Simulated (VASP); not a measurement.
# CaCd2Ga2 (P-3m1) in VASP: further runs, part 2 of 2

VASP 6.6.1.

### Step 3. Relaxation of cell and atoms, PBE

Input file INCAR:

```
SYSTEM = CaCd2Ga2
PREC = Accurate
ENCUT = 600
EDIFF = 1E-7
ISMEAR = -1
SIGMA = 0.1
LREAL = .False.
LASPH = .True.
NELM = 100
ALGO = Fast
ISIF = 3
LWAVE = .False.
LCHARG = .False.
GGA = PE
IBRION = 2
NSW = 60
EDIFFG = -0.02
```

Input file KPOINTS:

```
Automatic mesh
0
Gamma
  5 5 3
  0 0 0
```

Input file POSCAR:

```
CaCd2Ga2
1.0
    2.1662760000      3.7520990000      0.0000000000
   -2.1662760000      3.7520990000      0.0000000000
    0.0000000000      0.0000000000      7.1223210000
Cd Ca Ga
2 1 2
Direct
    0.3333000000      0.3334000000      0.6369000000
    0.6667000000      0.6666000000      0.3631000000
    0.0000000000      0.0000000000      0.0000000000
    0.3333000000      0.3334000000      0.2405000000
    0.6667000000      0.6666000000      0.7595000000
```

Potentials or basis: VASP PAW PBE potentials, release 64 (Cd, Ca_sv, Ga_d).

Launch:

```
$ cat potpaw_PBE.64/Cd/POTCAR potpaw_PBE.64/Ca_sv/POTCAR potpaw_PBE.64/Ga_d/POTCAR > POTCAR
$ mpirun -np 1 vasp_std > vasp.out
```

OUTCAR:

```text
SYSTEM = CaCd2Ga2
   PREC = Accurate
   ENCUT = 600
   EDIFF = 1E-7
   ISMEAR = -1
   LREAL = .False.
   LASPH = .True.
   NELM = 100
   ISIF = 3
   GGA = PE
   IBRION = 2
   NSW = 60
   EDIFFG = -0.02

 ion  position               nearest neighbor table
   1  0.333  0.333  0.637-   5 2.65   5 2.65   5 2.65   4 2.82   2 3.17   2 3.17   2 3.17
   2  0.667  0.667  0.363-   4 2.65   4 2.65   4 2.65   5 2.82   1 3.17   1 3.17   1 3.17
   3  0.000  0.000  0.000-   5 3.03   4 3.03   5 3.03   4 3.03   5 3.03   4 3.03
   4  0.333  0.333  0.240-   2 2.65   2 2.65   2 2.65   1 2.82   3 3.03   3 3.03   3 3.03
   5  0.667  0.667  0.760-   1 2.65   1 2.65   1 2.65   2 2.82   3 3.03   3 3.03   3 3.03

  LATTYP: Found a hexagonal cell.
 ALAT       =     4.3325510515
 C/A-ratio  =     1.6439093078

  Lattice vectors:

 A1 = (   2.1662760000,  -3.7520990000,   0.0000000000)
 A2 = (   2.1662760000,   3.7520990000,   0.0000000000)
 A3 = (   0.0000000000,   0.0000000000,   7.1223210000)
[... 1241 lines left out ...]

--------------------------------------- Ionic step       11  -------------------------------------------

 number of electron      59.9999994 magnetization

------------------------ aborting loop because EDIFF is reached ----------------------------------------
[... 73 lines left out ...]
--------------------------------------- Ionic step       13  -------------------------------------------

 number of electron      59.9999991 magnetization

 Free energy of the ion-electron system (eV)
  ---------------------------------------------------
  ext. energy  EPLUGINS =         0.00000000
  ---------------------------------------------------
  free energy    TOTEN  =        -9.90479437 eV

  energy without entropy =       -9.79488338  energy(sigma->0) =       -9.84983888

 E-fermi :   2.6145     XC(G=0):  -9.6267

 val. band max:        2.5809648914   @ k =   0.0000   0.2000   0.0000
 cond. band min:       2.6258515270   @ k =   0.0000   0.4000   0.0000
 fundamental gap:      0.0448866355
 Fermi energy:         2.6144529658

 k-point     1 :       0.0000    0.0000    0.0000
  band No.  band energies     occupation
      1     -38.7592      2.00000
      2     -19.7863      2.00000
      3     -19.7607      2.00000
      4     -19.7607      2.00000
      5     -12.0984      2.00000
      6     -12.0962      2.00000
[... 957 lines left out ...]
  FREE ENERGIE OF THE ION-ELECTRON SYSTEM (eV)
  ---------------------------------------------------
  free  energy   TOTEN  =        -9.9047943734 eV

  energy  without entropy=       -9.7948833849  energy(sigma->0) =       -9.84983888

 reached required accuracy - stopping structural energy minimisation
```

OSZICAR:

```text
N       E                     dE             d eps       ncg     rms          rms(c)
DAV:   1     0.637777949439E+03    0.63778E+03   -0.32106E+04  1804   0.261E+03
DAV:   2     0.614475920927E+02   -0.57633E+03   -0.56027E+03  1744   0.664E+02
DAV:   3    -0.684766806447E+01   -0.68295E+02   -0.66874E+02  1924   0.187E+02
[... 264 lines left out ...]
RMM:   9    -0.990479379927E+01   -0.40081E-06   -0.39196E-06  2083   0.886E-03    0.329E-04
RMM:  10    -0.990479405763E+01   -0.25836E-06   -0.22231E-06  1848   0.646E-03    0.267E-04
RMM:  11    -0.990479420093E+01   -0.14330E-06   -0.13225E-06  1738   0.497E-03    0.122E-04
RMM:  12    -0.990479430492E+01   -0.10399E-06   -0.88662E-07  1600   0.398E-03    0.191E-04
RMM:  13    -0.990479437339E+01   -0.68473E-07   -0.57034E-07  1517   0.335E-03
  13 F= -.99047944E+01 E0= -.98498389E+01  d E =-.425029E-03
```

CONTCAR:

```text
CaCd2Ga2
   1.00000000000000
     2.3091824280748203    3.9996199726794837   -0.0000000000365060
    -2.3091982217708948    3.9996290911819017    0.0001110152726980
    -0.0001577749705503    0.0000910913918063    6.9515377623535892
  Cd              Ca              Ga
     2     1     2
Direct
     0.3333330339832530    0.3333339320331615    0.6591816777452468
     0.6666669660167468    0.6666660679668385    0.3408183222547534
     0.0000000000000000    0.0000000000000000    0.0000000000000000
     0.3333343125416866    0.3333313749161404    0.2500269348110957
     0.6666656874583133    0.6666686250838595    0.7499730651889042

  0.00000000E+00  0.00000000E+00  0.00000000E+00
  0.00000000E+00  0.00000000E+00  0.00000000E+00
  0.00000000E+00  0.00000000E+00  0.00000000E+00
  0.00000000E+00  0.00000000E+00  0.00000000E+00
  0.00000000E+00  0.00000000E+00  0.00000000E+00
```

It took 31 min on 1 thread of Intel Xeon Platinum 8488C (Sapphire Rapids), shared host; peak memory 0.37 GiB.

What came out:

```
Free energy                            : -9.9048 eV
Relaxed volume                         : 25.68 Å³/atom
Relaxed cell                           : a = 4.618 Å, b = 4.618 Å, c = 6.952 Å, α = 90.00°, β = 90.00°, γ = 60.00°
Space group after relaxing (to 0.05 Å) : P-3m1 (No. 164)
Energy gained by relaxing              : 48.0 meV/atom
Ionic steps                            : 13
Pressure after relaxing                : 0.0 GPa
Largest force after relaxing           : 0.013 eV/Å
Band gap on the k mesh                 : none (metal or under the smearing width)
```

Forces on the atoms (eV/Å):
```
Cd   0.000  0.000  0.005
Cd   0.000  0.000 -0.005
Ca   0.000  0.000  0.000
Ga   0.000  0.000  0.013
Ga   0.000  0.000 -0.013
```

The path:
| step | energy change (eV) | largest force (eV/Å) | pressure (GPa) | volume (Å³) |
| --- | --- | --- | --- | --- |
| 1 | 0.0000 | 0.0988 | 5.00 | 115.78 |
| 2 | -0.2077 | 0.1339 | -0.09 | 128.28 |
| 3 | -0.2079 | 0.1363 | -0.24 | 128.80 |
| 4 | -0.2159 | 0.0979 | -0.12 | 128.41 |
| 5 | -0.2195 | 0.1582 | 0.03 | 127.93 |
| 6 | -0.2225 | 0.1391 | 0.02 | 127.96 |
| 7 | -0.2296 | 0.0889 | 0.00 | 128.02 |
| 8 | -0.2369 | 0.0521 | -0.02 | 128.15 |
| 9 | -0.2380 | 0.0641 | -0.02 | 128.20 |
| 10 | -0.2382 | 0.0694 | -0.01 | 128.23 |
| 11 | -0.2390 | 0.0284 | 0.04 | 128.10 |
| 12 | -0.2394 | 0.0201 | 0.02 | 128.15 |
| 13 | -0.2398 | 0.0135 | -0.01 | 128.41 |

Final structure:
```xyz
5
Lattice="2.3092 3.9996 0.0000 -2.3092 3.9996 0.0001 -0.0002 0.0001 6.9515" Properties=species:S:1:pos:R:3 pbc="T T T"
Cd   -0.0001    2.6665    4.5824
Cd   -0.0001    5.3329    2.3693
Ca    0.0000    0.0000    0.0000
Ga    0.0000    2.6664    1.7381
Ga   -0.0001    5.3329    5.2135
```

### Step 4. Single point, PBE

This run uses another cell than the first one, of 25.66 Å³/atom, 1.108 times its volume.

Input file INCAR:

```
SYSTEM = CaCd2Ga2
  ALGO = Fast
  EDIFF = 1E-6
  ENCUT = 520
  GGA = PE
  ISIF = 2
  ISMEAR = -1
  ISYM = 0
  LASPH = .TRUE.
  LCHARG = .TRUE.
  LELF = .TRUE.
  LREAL = .FALSE.
  LVHAR = .TRUE.
  LWAVE = .FALSE.
  NBANDS = 38
  NELM = 80
  PREC = Accurate
  SIGMA = 0.1
```

Input file KPOINTS:

```
k-points
0
G
  5 5 3
  0 0 0
```

Input file POSCAR:

```
CaCd2Ga2
1.0
    2.3028911025      3.9886776521     -0.0001783056
   -2.3028880162      3.9886758702     -0.0003954665
    0.0003569927     -0.0005445738      6.9848333046
Cd Ca Ga
2 1 2
Direct
    0.3340732431      0.3334400126      0.6597730349
    0.6674016942      0.6669798924      0.3413660216
    0.0007368571      0.0002099999      0.0005655940
    0.3340674347      0.3336252347      0.2529409945
    0.6674075421      0.6667946061      0.7481962665
```

Launch:

```
$ cat potpaw_PBE.64/Cd/POTCAR potpaw_PBE.64/Ca_sv/POTCAR potpaw_PBE.64/Ga_d/POTCAR > POTCAR
$ mpirun -np 1 vasp_std > vasp.out
```

Wall time 4.6 min (1 thread of Intel Xeon Platinum 8488C (Sapphire Rapids), shared host); peak memory 0.36 GiB.

The run converged. Its results:

```
Free energy            : -9.9095 eV
Pressure               : 0.1 GPa
Largest force          : 0.012 eV/Å
Band gap on the k mesh : none (metal or under the smearing width)
```

Forces in eV/Å, atoms in the order of the input:
```
Cd   0.000  0.000  0.005
Cd   0.000  0.000 -0.005
Ca   0.000  0.000  0.000
Ga   0.000  0.000 -0.012
Ga   0.000  0.000  0.012
```

Levels at points of the mesh, in eV from the Fermi level:
```tsv
k point	band 27	band 28	band 29	band 30	band 31	band 32	band 33	band 34
(0.00, 0.00, 0.00)	-3.27	0.35	0.35	1.32	2.62	2.62	2.63	2.63
```

### Step 5. Single point, PBE

This run uses another cell than the first one, of 25.63 Å³/atom, 1.107 times its volume.

Input file INCAR:

```
PREC = Accurate
ENCUT = 520
EDIFF = 1E-6
ISMEAR = -1
SIGMA = 0.1
LREAL = F
LASPH = T
NELM = 100
ALGO = Fast
ISIF = 2
LWAVE = F
LCHARG = F
GGA = PE
NBANDS = 38
```

Input file KPOINTS:

```
regular mesh
0
Gamma
  5 5 3
```

Input file POSCAR:

```
CaCd2Ga2
1.0
    2.3024404827      3.9879438974      0.0000000000
   -2.3024404827      3.9879438974      0.0000000000
    0.0000000000      0.0000000000      6.9788940073
Cd Ca Ga
2 1 2
Direct
    0.3333333333      0.3333333333      0.6592298936
    0.6666666667      0.6666666667      0.3407701064
    0.0000000000      0.0000000000      0.0000000000
    0.3333333333      0.3333333333      0.2522780871
    0.6666666667      0.6666666667      0.7477219129
```

Launch:

```
$ cat potpaw_PBE.64/Cd/POTCAR potpaw_PBE.64/Ca_sv/POTCAR potpaw_PBE.64/Ga_d/POTCAR > POTCAR
$ mpirun -np 1 vasp_std > vasp.out
```

Wall time 2.2 min (1 thread of Intel Xeon Platinum 8259CL at 2.50GHz (Skylake/Cascade Lake), shared host); peak memory 0.28 GiB.

It converged, with:

| Property | Result |
| --- | --- |
| Free energy | -9.9093 eV |
| Pressure | 0.2 GPa |
| Largest force | 0.014 eV/Å |
| Band gap on the k mesh | none (metal or under the smearing width) |

Forces in eV/Å, atoms in the order of the input:
```
Cd   0.000  0.000  0.006
Cd   0.000  0.000 -0.006
Ca   0.000  0.000  0.000
Ga   0.000  0.000 -0.014
Ga   0.000  0.000  0.014
```

Levels at points of the mesh, in eV from the Fermi level:
```
           k point  band 26  band 27  band 28  band 29  band 30  band 31  band 32  band 33  band 34  band 35
(0.00, 0.00, 0.00)    -5.76    -3.27     0.35     0.35     1.32     2.63     2.63     2.63     2.63     2.73
```

### Step 6. Relaxation of cell and atoms, PBE

Input file INCAR:

```
SYSTEM = CaCd2Ga2
PREC     = Accurate       ! precision mode
ENCUT    = 600            ! plane-wave cutoff, eV
EDIFF    = 1E-7           ! SCF threshold, eV
ISMEAR   = -1             ! smearing method
SIGMA    = 0.1            ! smearing width, eV
LREAL    = .FALSE.        ! projectors in reciprocal space
LASPH    = .TRUE.         ! aspherical terms in the spheres
NELM     = 100            ! most SCF steps
ALGO     = Normal         ! electronic algorithm
ISIF     = 3              ! what is computed and relaxed
LWAVE    = .FALSE.        ! write WAVECAR
LCHARG   = .FALSE.        ! write CHGCAR
GGA      = PE             ! functional
IBRION   = 2              ! ionic algorithm
NSW      = 60             ! ionic steps
EDIFFG   = -0.01          ! ionic threshold
```

Input file KPOINTS:

```
Automatic mesh
0
G
  5 5 3
  0 0 0
```

Input file POSCAR:

```
CaCd2Ga2
1.0
    2.1662760000      3.7520990000      0.0000000000
   -2.1662760000      3.7520990000      0.0000000000
    0.0000000000      0.0000000000      7.1223210000
Cd Ca Ga
2 1 2
Direct
    0.3333000000      0.3334000000      0.6369000000
    0.6667000000      0.6666000000      0.3631000000
    0.0000000000      0.0000000000      0.0000000000
    0.3333000000      0.3334000000      0.2405000000
    0.6667000000      0.6666000000      0.7595000000
```

Potentials or basis: VASP PAW PBE potentials, release 64 (Cd, Ca_sv, Ga_d).

Launch:

```
$ cat potpaw_PBE.64/Cd/POTCAR potpaw_PBE.64/Ca_sv/POTCAR potpaw_PBE.64/Ga_d/POTCAR > POTCAR
$ mpirun -np 1 vasp_std > vasp.out
```

It took 21 min on 1 thread of Intel Xeon Platinum 8259CL at 2.50GHz (Skylake/Cascade Lake), shared host; peak memory 0.35 GiB.

It converged, with:

| Item | Value |
| --- | --- |
| Free energy | -9.9051 eV |
| Relaxed volume | 25.73 Å³/atom |
| Relaxed cell | a = 4.616 Å, b = 4.616 Å, c = 6.972 Å, α = 89.99°, β = 90.00°, γ = 60.00° |
| Space group after relaxing (to 0.05 Å) | P-3m1 (No. 164) |
| Energy gained by relaxing | 48.0 meV/atom |
| Ionic steps | 16 |
| Pressure after relaxing | 0.0 GPa |
| Largest force after relaxing | 0.004 eV/Å |
| Band gap on the k mesh | none (metal or under the smearing width) |

Forces on the atoms (eV/Å):
```
Cd   0.000  0.000  0.001
Cd   0.000  0.000 -0.001
Ca   0.000  0.000  0.000
Ga   0.001  0.000  0.004
Ga  -0.001  0.000 -0.004
```

Step by step:
```
step  energy change (eV)  largest force (eV/Å)  pressure (GPa)  volume (Å³)
   1              0.0000                0.0987            4.99       115.78
   2             -0.2077                0.1339           -0.09       128.27
   3             -0.2079                0.1364           -0.24       128.79
   4             -0.2159                0.0982           -0.12       128.41
   5             -0.2195                0.1583            0.04       127.93
   6             -0.2225                0.1392            0.02       127.97
   7             -0.2296                0.0895           -0.02       128.08
   8             -0.2369                0.0524           -0.05       128.29
   9             -0.2381                0.0647           -0.07       128.38
  10             -0.2382                0.0704           -0.07       128.43
  11             -0.2386                0.0252            0.21       127.55
  12             -0.2393                0.0237            0.08       127.93
  13             -0.2395                0.0143           -0.12       128.77
  14             -0.2396                0.0141           -0.05       128.49
  15             -0.2400                0.0086           -0.04       128.56
  16             -0.2401                0.0039           -0.03       128.63
```

Final structure:
```cif
data_structure
_symmetry_space_group_name_H-M 'P 1'
_symmetry_Int_Tables_number 1
_cell_length_a 4.6159
_cell_length_b 4.6156
_cell_length_c 6.9717
_cell_angle_alpha 89.991
_cell_angle_beta 90.000
_cell_angle_gamma 59.998
_cell_volume 128.63
loop_
_atom_site_label
_atom_site_type_symbol
_atom_site_fract_x
_atom_site_fract_y
_atom_site_fract_z
_atom_site_occupancy
Cd1 Cd 0.33332 0.33336 0.65998 1
Cd2 Cd 0.66668 0.66664 0.34002 1
Ca1 Ca 0.00000 0.00000 0.00000 1
Ga1 Ga 0.33331 0.33338 0.25168 1
Ga2 Ga 0.66669 0.66662 0.74832 1
```

Levels at points of the mesh, in eV from the Fermi level:
```tsv
k point	band 26	band 27	band 28	band 29	band 30	band 31	band 32	band 33	band 34	band 35
(0.00, 0.00, 0.00)	-5.74	-3.25	0.33	0.33	1.28	2.61	2.61	2.62	2.62	2.72
```

### Step 7. Single point, PBE

This run uses another cell than the first one, of 25.60 Å³/atom, 1.105 times its volume.

Input file INCAR:

```
PREC = Accurate ; ENCUT = 520
EDIFF = 1E-6 ; ISMEAR = -1
SIGMA = 0.1 ; LREAL = False
LASPH = True ; NELM = 80
ALGO = Fast ; ISIF = 2
LWAVE = False ; LCHARG = False
GGA = PE ; NBANDS = 38
```

Input file KPOINTS:

```
Automatic mesh
0
Gamma
  5 5 3
```

Input file POSCAR:

```
CaCd2Ga2
1.0
    2.3005584875      3.9846841862      0.0000000000
   -2.3005584875      3.9846841862      0.0000000000
    0.0000000000      0.0000000000      6.9808927660
Cd Ca Ga
2 1 2
Direct
    0.3333333333      0.3333333333      0.6569832026
    0.6666666667      0.6666666667      0.3430167974
    0.0000000000      0.0000000000      0.0000000000
    0.3333333333      0.3333333333      0.2504512803
    0.6666666667      0.6666666667      0.7495487197
```

Launch:

```
$ cat potpaw_PBE.64/Cd/POTCAR potpaw_PBE.64/Ca_sv/POTCAR potpaw_PBE.64/Ga_d/POTCAR > POTCAR
$ mpirun -np 1 vasp_std > vasp.out
```

Run time: 2.9 min. Hardware: 1 thread of Intel Xeon Platinum 8259CL at 2.50GHz (Skylake/Cascade Lake), shared host; peak memory 0.28 GiB.

The run converged. Its results:

- Free energy: -9.9091 eV
- Pressure: 0.2 GPa
- Largest force: 0.011 eV/Å
- Band gap on the k mesh: none (metal or under the smearing width)

Forces in eV/Å, atoms in the order of the input:
```
Cd   0.000  0.000  0.011
Cd   0.000  0.000 -0.011
Ca   0.000  0.000  0.000
Ga   0.000  0.000 -0.002
Ga   0.000  0.000  0.002
```

Levels at points of the mesh, in eV from the Fermi level:
```csv
k point,band 26,band 27,band 28,band 29,band 30,band 31,band 32,band 33,band 34,band 35
"(0.00, 0.00, 0.00)",-5.76,-3.29,0.34,0.34,1.34,2.63,2.63,2.63,2.63,2.73
```

### Step 8. The runs side by side

```tsv
task	cell	cutoff (eV)	gap on the mesh (eV)	pressure (GPa)	largest force (eV/Å)
relaxation of cell and atoms	relaxed	600	none	0.0	-
single point	C2/m, 25.66 Å³/atom	520	none	0.1	0.01
single point	P-3m1, 25.63 Å³/atom	520	none	0.2	0.01
single point	P-3m1, 25.6 Å³/atom	520	none	0.2	0.01
```

Alike in all rows: level PBE; potentials or basis VASP PAW PBE potentials, release 64 (Cd, Ca_sv, Ga_d); no spin polarisation; k mesh 5 × 5 × 3; smearing fermi-dirac 0.1 eV.

Every run on the cell as given and a fine mesh finds a metal.

Total energies depend on the potentials used, so only differences within one code and one set of settings carry meaning.
